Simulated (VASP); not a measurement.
All values below come from PBE GGA + U (Dudarev), VASP's PBE PAW potentials (set 64) (plane waves; VASP).

VASP ran on this input.

File POSCAR:
```
CrO2
1
    4.3430520000     0.0000000000     0.0000000000
    0.0000000000     4.3430520000     0.0000000000
    0.0000000000     0.0000000000     2.8701820000
Cr O
2 4
Direct
  0.0000000000   0.0000000000   0.5000000000
  0.5000000000   0.5000000000   0.0000000000
  0.1972600000   0.1972600000   0.0000000000
  0.8027400000   0.8027400000   0.0000000000
  0.3027400000   0.6972600000   0.5000000000
  0.6972600000   0.3027400000   0.5000000000
```

**INCAR**
```
ALGO  =  Normal
EDIFF  =  1E-6
ENCUT  =  400
GGA  =  PE
ISIF  =  2
ISMEAR  =  -1
ISPIN  =  2
LASPH  =  .True.
LCHARG  =  .False.
LDAU  =  .True.
LDAUJ  =  0 0
LDAUL  =  2 -1
LDAUTYPE  =  2
LDAUU  =  3.0 0
LMAXMIX  =  4
LORBIT  =  11
LREAL  =  .False.
LWAVE  =  .False.
NELM  =  100
PREC  =  Accurate
SIGMA  =  0.136
SYSTEM  =  CrO2
```

File KPOINTS:
```
K-points
0
Gamma
5 5 7
0 0 0
```

POTCAR, in this order: Cr_pv O (PBE.64 set). Program: vasp_std. The INCAR's line for the spin-polarised start is left out here.

The run wrote:

File OUTCAR:
```
 ion  position               nearest neighbor table
   1  0.000  0.000  0.500-   5 1.86   6 1.86   3 1.88   4 1.88   3 1.88   4 1.88
   2  0.500  0.500  0.000-   3 1.86   4 1.86   5 1.88   6 1.88   5 1.88   6 1.88
   3  0.197  0.197  0.000-   2 1.86   1 1.88   1 1.88
   4  0.803  0.803  0.000-   2 1.86   1 1.88   1 1.88
   5  0.303  0.697  0.500-   1 1.86   2 1.88   2 1.88
   6  0.697  0.303  0.500-   1 1.86   2 1.88   2 1.88
  LATTYP: Found a simple tetragonal cell.
 ALAT       =     4.3430520000
 C/A-ratio  =     0.6608675190
 Subroutine PRICEL returns:
 Original cell was already a primitive cell.
 Subroutine GETGRP returns: Found 16 space group operations
The static configuration has the point symmetry D_2h.
 The point group associated with its full space group is D_4h.
The dynamic configuration has the point symmetry D_2h.
The overall configuration has the point symmetry D_2h.
 Subroutine INISYM returns: Found 16 space group operations
 Subroutine IBZKPT returns following result:
 Found     24 irreducible k-points:

 Following reciprocal coordinates:
            Coordinates               Weight
  0.000000  0.000000  0.000000      1.000000
  0.200000  0.000000  0.000000      4.000000
  0.400000  0.000000  0.000000      4.000000
  0.200000  0.200000  0.000000      4.000000
  0.400000  0.200000  0.000000      8.000000
  0.400000  0.400000  0.000000      4.000000
  0.000000  0.000000  0.142857      2.000000
  0.200000  0.000000  0.142857      8.000000
  0.400000  0.000000  0.142857      8.000000
  0.200000  0.200000  0.142857      8.000000
  0.400000  0.200000  0.142857     16.000000
  0.400000  0.400000  0.142857      8.000000
  0.000000  0.000000  0.285714      2.000000
  0.200000  0.000000  0.285714      8.000000
  0.400000  0.000000  0.285714      8.000000
  0.200000  0.200000  0.285714      8.000000
  0.400000  0.200000  0.285714     16.000000
...
```

### OSZICAR
```
       N       E                     dE             d eps       ncg     rms          rms(c)
DAV:   1     0.549383998866E+03    0.54938E+03   -0.23913E+04  2992   0.148E+03
DAV:   2    -0.669904414865E+01   -0.55608E+03   -0.52102E+03  3326   0.473E+02
DAV:   3    -0.582761300625E+02   -0.51577E+02   -0.50313E+02  3199   0.152E+02
DAV:   4    -0.594724247991E+02   -0.11963E+01   -0.11810E+01  3635   0.227E+01
DAV:   5    -0.594997587083E+02   -0.27334E-01   -0.27330E-01  3509   0.333E+00    0.454E+01
DAV:   6    -0.490464096425E+02    0.10453E+02   -0.10676E+02  3326   0.972E+01    0.297E+01
DAV:   7    -0.460892767530E+02    0.29571E+01   -0.47406E+01  3446   0.768E+01    0.188E+01
DAV:   8    -0.452494966706E+02    0.83978E+00   -0.30968E+00  3258   0.168E+01    0.752E+00
DAV:   9    -0.451809794316E+02    0.68517E-01   -0.14166E+00  3825   0.132E+01    0.324E+00
DAV:  10    -0.451352568030E+02    0.45723E-01   -0.38630E-01  3573   0.651E+00    0.120E+00
DAV:  11    -0.451404016946E+02   -0.51449E-02   -0.25726E-02  3953   0.109E+00    0.944E-01
DAV:  12    -0.451407113194E+02   -0.30962E-03   -0.11160E-03  3787   0.258E-01    0.697E-01
DAV:  13    -0.451409685009E+02   -0.25718E-03   -0.16244E-03  3904   0.325E-01    0.194E-01
DAV:  14    -0.451412376906E+02   -0.26919E-03   -0.37962E-04  3752   0.144E-01    0.984E-02
DAV:  15    -0.451412494827E+02   -0.11792E-04   -0.67855E-05  3792   0.749E-02    0.605E-02
DAV:  16    -0.451412762230E+02   -0.26740E-04   -0.12534E-04  4286   0.859E-02    0.678E-02
DAV:  17    -0.451412791611E+02   -0.29381E-05   -0.13740E-05  3124   0.250E-02    0.378E-02
DAV:  18    -0.451412803361E+02   -0.11750E-05   -0.10767E-05  3413   0.344E-02    0.113E-02
DAV:  19    -0.451412808184E+02   -0.48235E-06   -0.80673E-07  1763   0.833E-03
   1 F= -.45141281E+02 E0= -.45111577E+02  d E =-.594070E-01  mag=     4.0002
```

File OUTCAR:
```
------------------------ aborting loop because EDIFF is reached ----------------------------------------
  FORCE on cell =-STRESS in cart. coord.  units (eV):
  Direction    XX          YY          ZZ          XY          YZ          ZX
  --------------------------------------------------------------------------------------
  Total        5.1657986      5.1657986      7.2072503      0.0000000      0.0000000      0.0000000
  in kB      152.8792558    152.8792558    213.2950078      0.0000000      0.0000000      0.0000000
  external PRESSURE =     173.0178398 kB  Pullay stress =       0.0000000 kB
  volume of cell :       54.14
      direct lattice vectors                 reciprocal lattice vectors
     4.343052000  0.000000000  0.000000000     0.230252827  0.000000000  0.000000000
     0.000000000  4.343052000  0.000000000     0.000000000  0.230252827  0.000000000
     0.000000000  0.000000000  2.870182000     0.000000000  0.000000000  0.348409961
 POSITION                                       TOTAL-FORCE (eV/Angst)
 -----------------------------------------------------------------------------------
      0.00000      0.00000      1.43509        -0.000000     -0.000000      0.000000
      2.17153      2.17153      0.00000        -0.000000     -0.000000      0.000000
      0.85671      0.85671      0.00000         0.243063      0.243063     -0.000000
      3.48634      3.48634      0.00000        -0.243063     -0.243063      0.000000
      1.31482      3.02824      1.43509        -0.243063      0.243063      0.000000
      3.02824      1.31482      1.43509         0.243063     -0.243063      0.000000
 -----------------------------------------------------------------------------------
    total drift:                                0.000000      0.000000      0.000000
  FREE ENERGIE OF THE ION-ELECTRON SYSTEM (eV)
  ---------------------------------------------------
  free  energy   TOTEN  =       -45.1412808184 eV

  energy  without entropy=      -45.0818738189  energy(sigma->0) =      -45.11157732

 total charge

# of ion       s       p       d       tot
------------------------------------------
    1        0.396   6.527   4.064  10.987
    2        0.396   6.527   4.064  10.987
    3        1.600   3.522   0.000   5.122
    4        1.600   3.522   0.000   5.122
    5        1.600   3.522   0.000   5.122
    6        1.600   3.522   0.000   5.122
--------------------------------------------------
tot          7.191  27.143   8.127  42.461

 magnetization (x)

# of ion       s       p       d       tot
------------------------------------------
    1        0.026   0.037   2.217   2.280
    2        0.026   0.037   2.217   2.280
    3       -0.005  -0.140   0.000  -0.145
    4       -0.005  -0.140   0.000  -0.145
    5       -0.005  -0.140   0.000  -0.145
    6       -0.005  -0.140   0.000  -0.145
--------------------------------------------------
tot          0.031  -0.486   4.435   3.980
```
(Selected blocks of OUTCAR.)

At this cut-off the stress carries a Pulay error, which pulls relaxed volumes low. The run has a spin-polarised start. Other spin orders were not tried in this run.

The structure comes from a computed database's CrO2 entry; how it stands against other phases isn't given here. The cell was scaled and not relaxed at this level: it is compressed, with a pressure of about 17 GPa, so the stress, forces and moments are not those of the crystal at its equilibrium volume. The k-mesh is coarse (spacing up to 0.31 per Å, 2π included), so the numbers may not be converged in it. The run is one of a series of settings (LDAU = .TRUE., LDAUJ = 0 0, LDAUL = 2 -1, LDAUTYPE = 2, LDAUU = 3.0 0 against the base run), some of them coarse on purpose. The solution is ferromagnetic and gapless, with 4.00 μB per cell, as expected for rutile CrO2, a half-metal.
